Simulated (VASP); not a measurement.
A 71-atom supercell of GaN (wurtzite) holds C on the N site with a neighbouring Ga vacancy in charge state -1. It is relaxed twice in PBE, with the total moment held at 1 and at 3 μB, and each state's HSE06 energy is then taken at its fixed PBE geometry. These are HSE06 screened hybrid, VASP's PBE PAW potentials (set 64) (plane waves; VASP 6.6.1) values and carry that method's errors. Run with PREC = Normal, LREAL = Auto, ISYM = 0, NELECT = 285.0, EDIFF = 1E-5, 400 eV cut-off, 1×1×1 Γ-centred mesh, Gaussian smearing of 0.050 eV, potentials Ga N C.

The cell is charged, with a uniform compensating background. The supercell is sampled at Γ alone, which is coarse: total energies, pressure and levels can be off, energies of defects by several tenths of an eV.

Question: Which spin state lies lower, and by how much?

Answer: The state with 1 μB lies lower, by 0.20 eV.

The cell is a supercell with a defect, built from GaN (wurtzite). The cell's shape comes from a PBE relaxation.
